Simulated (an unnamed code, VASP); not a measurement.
# W2C: VASP beside the unnamed code, part 2 of 2

One calculation is typed for both programs; each brings its own data sets. How far apart do they land? The cell is taken from a series of runs on this material, whose earlier steps may have relaxed, scaled, displaced or heated it; both programs get it as it stands.

VASP 6.6.1 and the unnamed code.

So far: Set-up; the unnamed code: zone-centre phonons, PBE.

### Step 3. VASP: zone-centre phonons, PBE

Level of this step: PBE; plane waves and PAW (C, W) (VASP).

The same cell, functional, mesh and smearing now go to VASP, with its own data sets.

Lines of VASP's logs that name or quote its potential files are left out.

INCAR

```
SYSTEM = W2C
PREC = Accurate
ENCUT = 600
EDIFF = 1E-08
NELM = 120
ISMEAR = 1
SIGMA = 0.2
LREAL = .FALSE.
ALGO = Normal
GGA = PE
NBANDS = 14
LASPH = .TRUE.
LORBIT = 11
LWAVE = .FALSE.
LCHARG = .FALSE.
ISIF = 2
IBRION = 8
GGA_COMPAT = .FALSE.
NELMDL = -8
KPAR = 2
```

POSCAR

```
W2C
1.0
    2.9314068900      0.0000000000      0.0000000000
   -1.4657034450      2.4888949369      0.0000000000
    0.0000000000      0.0000000000     28.6000000000
C W
1 2
Direct
    0.0000000000      0.0000000000      0.3496503497
    0.3375446092      0.6750892185      0.3950814283
    0.6624553908      0.3249107815      0.3042192711
```

KPOINTS

```
Automatic mesh
0
Gamma
18 18 1
0 0 0
```

PAW data sets: C and W (PBE family, release 64).

Run with:

```sh
$ mpirun -np 2 vasp_std
```

Numbers of over 12 decimals in the logs are rounded to 6 here.

The program printed:

```text
[banner, memory and clock lines left out]
running    2 mpi-ranks, on    1 nodes
 distrk:  each k-point on    1 cores,    2 groups
 distr:  one band on    1 cores,    1 groups

 POSCAR found type information on POSCAR C W
 POSCAR found :  2 types and       3 ions
 LDA part: xc-table for (Slater+PW92), standard interpolation
 POSCAR, INCAR and KPOINTS ok, starting setup
 FFT: planning ... GRIDC
 FFT: planning ... GRID_SOFT
 FFT: planning ... GRID
 WAVECAR not read
 entering main loop
       N       E                     dE             d eps       ncg     rms          rms(c)
DAV:   1     0.105975292136E+03    0.10598E+03   -0.55957E+03  2548   0.919E+02
DAV:   2    -0.227340643987E+02   -0.12871E+03   -0.12229E+03  4516   0.178E+02
DAV:   3    -0.362737937320E+02   -0.13540E+02   -0.13074E+02  3562   0.680E+01
DAV:   4    -0.367488250880E+02   -0.47503E+00   -0.46643E+00  3664   0.149E+01
DAV:   5    -0.367638786096E+02   -0.15054E-01   -0.15033E-01  3618   0.228E+00
DAV:   6    -0.367645546599E+02   -0.67605E-03   -0.67596E-03  3998   0.422E-01
DAV:   7    -0.367645628630E+02   -0.82030E-05   -0.82029E-05  3642   0.425E-02
DAV:   8    -0.367645631152E+02   -0.25222E-06   -0.25219E-06  3986   0.507E-03    0.364E+01
DAV:   9    -0.324191450769E+02    0.43454E+01   -0.19683E+01  3296   0.265E+01    0.129E+01
DAV:  10    -0.321640451248E+02    0.25510E+00   -0.18927E+00  2758   0.992E+00    0.642E+00
DAV:  11    -0.321229006063E+02    0.41145E-01   -0.22222E-01  3526   0.348E+00    0.774E-01
DAV:  12    -0.321143393967E+02    0.85612E-02   -0.32672E-02  3466   0.107E+00    0.254E-01
DAV:  13    -0.321134298116E+02    0.90959E-03   -0.48908E-03  3526   0.482E-01    0.927E-02
DAV:  14    -0.321133487428E+02    0.81069E-04   -0.17180E-04  3698   0.109E-01    0.594E-02
[...]
DAV:  21    -0.321136138238E+02   -0.10670E-04   -0.81963E-07  3340   0.265E-03    0.703E-04
DAV:  22    -0.321136208209E+02   -0.69971E-05   -0.22858E-07  3078   0.123E-03    0.767E-04
DAV:  23    -0.321136240248E+02   -0.32040E-05   -0.98326E-08  2946   0.847E-04    0.180E-04
DAV:  24    -0.321136252556E+02   -0.12308E-05   -0.34522E-08  2972   0.631E-04    0.170E-04
DAV:  25    -0.321136254107E+02   -0.15504E-06   -0.18407E-09  2618   0.224E-04    0.733E-05
DAV:  26    -0.321136255367E+02   -0.12599E-06   -0.18356E-09  2338   0.122E-04    0.302E-05
DAV:  27    -0.321136255948E+02   -0.58102E-07   -0.13528E-09  2324   0.916E-05    0.109E-05
DAV:  28    -0.321136256014E+02   -0.66650E-08   -0.10696E-10  2300   0.371E-05
   1 F= -.32113626E+02 E0= -.32114387E+02  d E =0.228522E-02
 Linear response reoptimize wavefunctions to high precision
DAV:   1    -0.321136256048E+02   -0.34311E-08   -0.48453E-11  2306   0.272E-05
DAV:   2    -0.321136256048E+02    0.15461E-10    0.91851E-12  2174   0.139E-05
 Linear response DOF=           6
 Linear response progress:
  Degree of freedom:   1/  6
       N       E                     dE             d eps       ncg     rms          rms(c)
RMM:   1    -0.118576214315E+00   -0.11858E+00    0.87418E-02  6284   0.206E+00
RMM:   2    -0.117984801259E+00    0.59141E-03   -0.47887E-03  4106   0.546E-01    0.268E-01
RMM:   3    -0.118265155911E+00   -0.28035E-03   -0.91337E-04  4016   0.184E-01    0.144E-01
RMM:   4    -0.119327055023E+00   -0.10619E-02   -0.80903E-04  3927   0.159E-01    0.237E-02
RMM:   5    -0.119155762444E+00    0.17129E-03   -0.39445E-05  4195   0.420E-02    0.242E-03
RMM:   6    -0.119175669515E+00   -0.19907E-04   -0.28961E-06  4557   0.821E-03    0.126E-03
RMM:   7    -0.119159796612E+00    0.15873E-04   -0.26514E-07  4196   0.308E-03    0.463E-04
RMM:   8    -0.119166721155E+00   -0.69245E-05   -0.43257E-08  4296   0.117E-03    0.133E-04
RMM:   9    -0.119165466710E+00    0.12544E-05   -0.41502E-09  4493   0.362E-04    0.173E-05
RMM:  10    -0.119165542742E+00   -0.76032E-07   -0.79313E-09  4815   0.921E-05    0.729E-06
RMM:  11    -0.119165539152E+00    0.35903E-08   -0.64352E-09  4568   0.323E-05    0.327E-06
 first order change of Fermi-energy   0.19995E-03
 force on displaced ion       1 direction 1 : -15.757   0.000   0.000
 Linear response progress:
  Degree of freedom:   2/  6
       N       E                     dE             d eps       ncg     rms          rms(c)
RMM:   1    -0.118941509703E+00   -0.11894E+00    0.76167E-02  6260   0.204E+00
RMM:   2    -0.117709673851E+00    0.12318E-02   -0.45769E-03  4101   0.534E-01    0.261E-01
RMM:   3    -0.118019145958E+00   -0.30947E-03   -0.84835E-04  4020   0.179E-01    0.140E-01
RMM:   4    -0.119095167556E+00   -0.10760E-02   -0.77434E-04  3953   0.156E-01    0.264E-02
RMM:   5    -0.119053714986E+00    0.41453E-04   -0.48233E-05  4341   0.399E-02    0.222E-02
RMM:   6    -0.118921820086E+00    0.13189E-03   -0.15120E-05  4014   0.224E-02    0.249E-03
RMM:   7    -0.118935826507E+00   -0.14006E-04   -0.67440E-07  4354   0.490E-03    0.797E-04
RMM:   8    -0.118932236281E+00    0.35902E-05   -0.40106E-08  4385   0.120E-03    0.196E-04
RMM:   9    -0.118932713860E+00   -0.47758E-06   -0.26283E-08  4657   0.318E-04    0.812E-05
RMM:  10    -0.118932700545E+00    0.13314E-07    0.11073E-08  4564   0.102E-04    0.182E-05
RMM:  11    -0.118932833870E+00   -0.13332E-06    0.34637E-09  4657   0.394E-05    0.661E-06
RMM:  12    -0.118932808159E+00    0.25711E-07    0.22060E-08  4779   0.178E-05    0.240E-06
[...]
first order change of Fermi-energy   0.23091E-02
 force on displaced ion       1 direction 2 :  -0.000 -15.308  -0.146
 Linear response progress:
  Degree of freedom:   3/  6
       N       E                     dE             d eps       ncg     rms          rms(c)
RMM:   1    -0.141553531528E+00   -0.14155E+00    0.18716E-01  6198   0.223E+00
RMM:   2    -0.145222904181E+00   -0.36694E-02   -0.51091E-03  4123   0.568E-01    0.599E-01
RMM:   3    -0.145993462651E+00   -0.77056E-03   -0.29681E-03  4182   0.305E-01    0.451E-01
RMM:   4    -0.149100180410E+00   -0.31067E-02   -0.54889E-03  4869   0.324E-01    0.265E-01
RMM:   5    -0.146014516030E+00    0.30857E-02   -0.23576E-03  4262   0.241E-01    0.254E-02
RMM:   6    -0.145806297533E+00    0.20822E-03   -0.10488E-04  4195   0.557E-02    0.117E-02
RMM:   7    -0.145787588766E+00    0.18709E-04   -0.50736E-06  4569   0.117E-02    0.295E-03
RMM:   8    -0.145774786344E+00    0.12802E-04   -0.38294E-07  4409   0.310E-03    0.104E-03
RMM:   9    -0.145773047375E+00    0.17390E-05   -0.12045E-07  4522   0.868E-04    0.225E-04
RMM:  10    -0.145773650244E+00   -0.60287E-06   -0.29897E-08  4353   0.374E-04    0.116E-04
RMM:  11    -0.145773729141E+00   -0.78896E-07   -0.25648E-08  4490   0.262E-04    0.643E-05
RMM:  12    -0.145773562150E+00    0.16699E-06   -0.34491E-08  4607   0.182E-04    0.295E-05
RMM:  13    -0.145773544349E+00    0.17802E-07   -0.92794E-08  4711   0.119E-04    0.225E-05
RMM:  14    -0.145773625975E+00   -0.81626E-07    0.13646E-08  4547   0.462E-05    0.686E-06
RMM:  15    -0.145773619361E+00    0.66141E-08   -0.20836E-08  4691   0.594E-05    0.502E-06
 first order change of Fermi-energy  -0.26375E-04
 force on displaced ion       1 direction 3 :  -0.000  -0.146 -21.997
 Linear response progress:
  Degree of freedom:   4/  6
       N       E                     dE             d eps       ncg     rms          rms(c)
RMM:   1    -0.110661713799E+00   -0.11066E+00   -0.98611E-02  8147   0.194E+00
RMM:   2    -0.108545268904E+00    0.21164E-02   -0.33414E-03  7056   0.369E-01    0.202E-01
RMM:   3    -0.107576710817E+00    0.96856E-03   -0.50981E-04  7421   0.128E-01    0.121E-01
RMM:   4    -0.107043362061E+00    0.53335E-03   -0.56071E-04  7325   0.143E-01    0.183E-02
RMM:   5    -0.107066950488E+00   -0.23588E-04   -0.12912E-05  8167   0.199E-02    0.328E-03
RMM:   6    -0.107069032302E+00   -0.20818E-05   -0.10593E-06  7978   0.457E-03    0.106E-03
RMM:   7    -0.107068459431E+00    0.57287E-06   -0.98893E-08  8248   0.155E-03    0.793E-04
RMM:   8    -0.107066778152E+00    0.16813E-05   -0.65946E-08  7911   0.785E-04    0.167E-04
RMM:   9    -0.107066059477E+00    0.71868E-06   -0.22344E-08  8424   0.273E-04    0.466E-05
RMM:  10    -0.107066015158E+00    0.44318E-07   -0.33525E-08  8145   0.107E-04    0.114E-05
RMM:  11    -0.107066038212E+00   -0.23054E-07    0.13058E-08  8774   0.337E-05    0.563E-06
RMM:  12    -0.107066053894E+00   -0.15682E-07    0.72863E-09  7871   0.191E-05    0.166E-06
RMM:  13    -0.107066056680E+00   -0.27856E-08   -0.15332E-08  8373   0.110E-05    0.480E-07
 first order change of Fermi-energy  -0.68881E-03
 force on displaced ion       2 direction 1 :  -6.858   0.021  -0.001
 Linear response progress:
  Degree of freedom:   5/  6
       N       E                     dE             d eps       ncg     rms          rms(c)
RMM:   1    -0.110553693318E+00   -0.11055E+00   -0.98747E-02  4510   0.194E+00
RMM:   2    -0.108371403481E+00    0.21823E-02   -0.33728E-03  3924   0.368E-01    0.200E-01
RMM:   3    -0.107362594188E+00    0.10088E-02   -0.52829E-04  4098   0.130E-01    0.119E-01
RMM:   4    -0.106802257368E+00    0.56034E-03   -0.58204E-04  4026   0.145E-01    0.191E-02
RMM:   5    -0.106830463990E+00   -0.28207E-04   -0.24842E-05  4486   0.254E-02    0.165E-02
RMM:   6    -0.106823054445E+00    0.74095E-05   -0.92908E-06  4323   0.141E-02    0.232E-03
RMM:   7    -0.106823789751E+00   -0.73531E-06   -0.44610E-07  4406   0.326E-03    0.701E-04
RMM:   8    -0.106821426375E+00    0.23634E-05   -0.49738E-08  4444   0.949E-04    0.171E-04
RMM:   9    -0.106820878002E+00    0.54837E-06   -0.55062E-09  4538   0.306E-04    0.767E-05
RMM:  10    -0.106820726781E+00    0.15122E-06   -0.42485E-09  4546   0.126E-04    0.173E-05
RMM:  11    -0.106820782478E+00   -0.55697E-07   -0.12391E-08  4763   0.418E-05    0.811E-06
RMM:  12    -0.106820795096E+00   -0.12618E-07   -0.51856E-09  4400   0.260E-05    0.200E-06
RMM:  13    -0.106820805371E+00   -0.10275E-07   -0.48108E-08  4676   0.132E-05    0.962E-07
RMM:  14    -0.106820805061E+00    0.30985E-09   -0.73312E-09  3887   0.999E-06    0.624E-07
 first order change of Fermi-energy   0.14713E+00
 force on displaced ion       2 direction 2 :  -0.000  -6.708  -0.047
 Linear response progress:
  Degree of freedom:   6/  6
       N       E                     dE             d eps       ncg     rms          rms(c)
RMM:   1    -0.160176977962E+00   -0.16018E+00   -0.10335E-01  4458   0.192E+00
RMM:   2    -0.157074740311E+00    0.31022E-02   -0.40897E-03  3990   0.404E-01    0.520E-01
RMM:   3    -0.156770900322E+00    0.30384E-03   -0.60645E-04  4312   0.136E-01    0.298E-01
RMM:   4    -0.156890867020E+00   -0.11997E-03   -0.36350E-04  4265   0.125E-01    0.927E-02
RMM:   5    -0.156857380968E+00    0.33486E-04   -0.19149E-04  4301   0.672E-02    0.395E-02
RMM:   6    -0.156798163625E+00    0.59217E-04   -0.38049E-05  4045   0.313E-02    0.822E-03
RMM:   7    -0.156773617122E+00    0.24547E-04   -0.40600E-06  4349   0.125E-02    0.206E-03
RMM:   8    -0.156773213953E+00    0.40317E-06   -0.24675E-07  4533   0.251E-03    0.113E-03
RMM:   9    -0.156772092109E+00    0.11218E-05   -0.39763E-08  4280   0.106E-03    0.317E-04
RMM:  10    -0.156772416304E+00   -0.32420E-06   -0.17633E-08  4456   0.499E-04    0.131E-04
RMM:  11    -0.156773197991E+00   -0.78169E-06   -0.12134E-08  4494   0.284E-04    0.728E-05
RMM:  12    -0.156773932908E+00   -0.73492E-06   -0.32805E-09  4581   0.172E-04    0.553E-05
RMM:  13    -0.156774570278E+00   -0.63737E-06   -0.16213E-08  4659   0.150E-04    0.245E-05
RMM:  14    -0.156774692837E+00   -0.12256E-06   -0.17806E-08  4702   0.747E-05    0.109E-05
RMM:  15    -0.156774731121E+00   -0.38284E-07   -0.28135E-08  4672   0.396E-05    0.625E-06
RMM:  16    -0.156774736492E+00   -0.53711E-08   -0.77144E-09  4681   0.376E-05    0.430E-06
 first order change of Fermi-energy   0.25185E+00
 force on displaced ion       2 direction 3 :  -0.000  -0.023 -12.562
 Linear response finished
```

Hardware: 2 MPI ranks of Intel Xeon 6975P-C (Granite Rapids), shared host.

Parts of OUTCAR (step 3):

```text
ion  position               nearest neighbor table
   1  0.000  0.000  0.350-   3 2.12   2 2.12   3 2.12   2 2.12   3 2.12   2 2.12
   2  0.338  0.675  0.395-   1 2.12   1 2.12   1 2.12   3 3.06   3 3.11   3 3.11
   3  0.662  0.325  0.304-   1 2.12   1 2.12   1 2.12   2 3.06   2 3.11   2 3.11

  LATTYP: Found a base centered orthorhombic cell.
 ALAT       =     2.9314068900
 B/A-ratio  =     1.6980890271
 C/A-ratio  =     9.7564074430

 Subroutine GETGRP returns: Found  4 space group operations
 (whereof  2 operations were pure point group operations)

The static configuration has the point symmetry C_1h.
 The point group associated with its full space group is C_2h.

 Found     91 irreducible k-points:

   k-points           NKPTS =     91   k-points in BZ     NKDIM =     91   number of bands    NBANDS=     14

   dimension x,y,z NGX =    24 NGY =   24 NGZ =  240
   dimension x,y,z NGXF=    48 NGYF=   48 NGZF=  480

   ENCUT  =  600.0 eV  44.10 Ry    6.64 a.u.   5.85  5.77 57.12*2*pi/ulx,y,z

   NELECT =      16.0000    total number of electrons

 k-points in reciprocal lattice and weights: Automatic mesh
   0.00000000  0.00000000  0.00000000       0.003
   0.05555556  0.00000000  0.00000000       0.012
   0.11111111  0.00000000  0.00000000       0.012
   0.16666667 -0.00000000  0.00000000       0.012
   0.22222222 -0.00000000  0.00000000       0.012
   0.27777778  0.00000000  0.00000000       0.012
   0.33333333 -0.00000000  0.00000000       0.012
   0.38888889  0.00000000  0.00000000       0.012
   0.44444444 -0.00000000  0.00000000       0.012
[...]
0.11111111  0.44444444  0.00000000       0.006
   0.00000000  0.50000000  0.00000000       0.003

 average (electrostatic) potential at core
       1 -58.3688       2 -48.7695       3 -48.7695

  Total       -1.7990149     -0.4944545     -0.0925392      0.0000000      0.0007989      0.0000000
  in kB      -13.8132746     -3.7965418     -0.7105383      0.0000000      0.0061339      0.0000000
  external PRESSURE =      -6.1067849 kB  Pullay stress =       0.0000000 kB

  energy-cutoff  :      600.00
  volume of cell :      208.66
      direct lattice vectors                 reciprocal lattice vectors
     2.931406890  0.000000000  0.000000000     0.341133127  0.200892369  0.000000000
    -1.465703445  2.488894937  0.000000000     0.000000000  0.401784738  0.000000000
     0.000000000  0.000000000 28.600000000     0.000000000  0.000000000  0.034965035

 POSITION                                       TOTAL-FORCE (eV/Angst)
 -----------------------------------------------------------------------------------
      0.00000      0.00000     10.00000         0.000000      0.000000      0.000000
     -0.00000      1.68023     11.29933         0.000000      0.000298     -0.026458
      1.46570      0.80867      8.70067         0.000000     -0.000298      0.026458
 -----------------------------------------------------------------------------------
    total drift:                               -0.000000     -0.000001      0.000005

 Eigenvectors and eigenvalues of the dynamical matrix
 ----------------------------------------------------

   1 f  =   21.501090 THz   135.095336 2PiTHz  717.199179 cm-1    88.921325 meV
             X         Y         Z           dx          dy          dz
      0.000000  0.000000 10.000000    -0.000000    0.021445    0.983819
     -0.000000  1.680226 11.299329     0.000000   -0.002793   -0.125748
      1.465703  0.808669  8.700671     0.000000   -0.002793   -0.125748

   2 f  =   18.195726 THz   114.327115 2PiTHz  606.944073 cm-1    75.251440 meV
             X         Y         Z           dx          dy          dz
      0.000000  0.000000 10.000000    -0.984061    0.000000   -0.000000
     -0.000000  1.680226 11.299329     0.125745   -0.000000   -0.000000
      1.465703  0.808669  8.700671     0.125745    0.000000   -0.000000

   3 f  =   17.932987 THz   112.676282 2PiTHz  598.180068 cm-1    74.164843 meV
             X         Y         Z           dx          dy          dz
      0.000000  0.000000 10.000000     0.000000    0.983830   -0.021430
     -0.000000  1.680226 11.299329    -0.000000   -0.125705    0.002851
      1.465703  0.808669  8.700671     0.000000   -0.125705    0.002851

   4 f  =    4.332881 THz    27.224292 2PiTHz  144.529343 cm-1    17.919347 meV
             X         Y         Z           dx          dy          dz
      0.000000  0.000000 10.000000     0.000000    0.000000    0.000000
     -0.000000  1.680226 11.299329    -0.000000   -0.000103    0.707107
      1.465703  0.808669  8.700671     0.000000    0.000103   -0.707107

   5 f  =    2.786243 THz    17.506484 2PiTHz   92.939078 cm-1    11.522972 meV
             X         Y         Z           dx          dy          dz
      0.000000  0.000000 10.000000     0.000000    0.000000    0.000000
     -0.000000  1.680226 11.299329    -0.707107   -0.000000   -0.000000
      1.465703  0.808669  8.700671     0.707107    0.000000    0.000000

   6 f  =    2.768491 THz    17.394944 2PiTHz   92.346929 cm-1    11.449555 meV
             X         Y         Z           dx          dy          dz
      0.000000  0.000000 10.000000    -0.000000    0.000000    0.000000
     -0.000000  1.680226 11.299329    -0.000000    0.707107    0.000103
      1.465703  0.808669  8.700671     0.000000   -0.707107   -0.000103

   7 f/i=    0.000423 THz     0.002657 2PiTHz    0.014108 cm-1     0.001749 meV
             X         Y         Z           dx          dy          dz
      0.000000  0.000000 10.000000     0.177831    0.000000   -0.000000
     -0.000000  1.680226 11.299329     0.695836    0.000000   -0.000000
      1.465703  0.808669  8.700671     0.695836    0.000000   -0.000000

   8 f/i=    0.001333 THz     0.008374 2PiTHz    0.044456 cm-1     0.005512 meV
             X         Y         Z           dx          dy          dz
      0.000000  0.000000 10.000000    -0.000000    0.163513   -0.069975
     -0.000000  1.680226 11.299329    -0.000000    0.639617   -0.273997
      1.465703  0.808669  8.700671    -0.000000    0.639617   -0.273997

   9 f/i=    0.003032 THz     0.019050 2PiTHz    0.101135 cm-1     0.012539 meV
             X         Y         Z           dx          dy          dz
      0.000000  0.000000 10.000000     0.000000   -0.069877   -0.163538
     -0.000000  1.680226 11.299329     0.000000   -0.274009   -0.639613
      1.465703  0.808669  8.700671     0.000000   -0.274009   -0.639613

 ELASTIC MODULI CONTR FROM IONIC RELAXATION (kBar)
 Direction    XX          YY          ZZ          XY          YZ          ZX
 --------------------------------------------------------------------------------
 XX        -581.0562   -449.3136   -424.5064     -0.0000     66.7360      0.0000
 YY        -449.3136   -661.3526   -462.2544      0.0000    -62.0431     -0.0000
 ZZ        -424.5064   -462.2544   -367.3322      0.0000      0.2440     -0.0000
 XY          -0.0000      0.0000      0.0000    -43.0650      0.0000     62.9880
 YZ          66.7360    -62.0431      0.2440      0.0000    -48.8098     -0.0000
 ZX           0.0000     -0.0000     -0.0000     62.9880     -0.0000    -92.1280
 --------------------------------------------------------------------------------
```

### Step 4. Comparison

Known differences besides the potentials themselves: the unnamed code cuts the interaction across the vacuum, VASP repeats the sheet without a dipole correction; the data sets hold 32 valence electrons in the unnamed code (on its PAW soft_1 files) and 16 in VASP; the cutoff is 420 eV in the unnamed code and 600 eV in VASP. Total energies have different zeros and are not compared.

Both answers:

```
             quantity  unnamed  VASP  difference
optical mode 1 (cm⁻¹)    90.4   92.3     -2.14 %
optical mode 2 (cm⁻¹)    90.4   92.9     -2.70 %
optical mode 3 (cm⁻¹)   142.1  144.5     -1.69 %
optical mode 4 (cm⁻¹)   587.6  598.2     -1.77 %
optical mode 5 (cm⁻¹)   595.4  606.9     -1.90 %
optical mode 6 (cm⁻¹)   703.8  717.2     -1.88 %
```

Modes are paired by rising frequency, not by their patterns, so a pair may set unlike modes beside each other; they are those without the splitting of longitudinal modes. Where the cell holds vacuum, a pressure given here is an average over it and none of the material.

### Step 5. Summary of results

```
r.m.s. difference of the optical zone-centre modes, each program's sorted by frequency (zone-centre phonons, PBE) : 8.6 cm⁻¹
difference in optical mode 2 (zone-centre phonons, PBE)                                                           : -2.7 %
```

**Reading.** The r.m.s. difference of the optical zone-centre modes, each program's sorted by frequency is 8.6 cm⁻¹ (zone-centre phonons, PBE). The data sets hold unlike numbers of valence electrons (32 in the unnamed code and 16 in VASP), so part of the differences may come from the potentials. Among the rows given in per cent, the largest difference of the zone-centre phonons, PBE pair is in optical mode 2, -2.7 %. How closely two codes agree says nothing of how well the functional describes the real material.

[Lines on the potential files, build, host, timing and source positions are cut from VASP's logs without a mark.]

[Logs are printed without paths, hosts, clocks, repeated set-up lines and the standing remarks that a program may print on its own settings, such as how far it seeks lower states.]

[Hosts, paths, dates, database ids (printed as entryN), source tags and the programs' standing remarks are cut or masked in the printed files.]

[VASP runs that did not converge can be left out without a line of their own.]
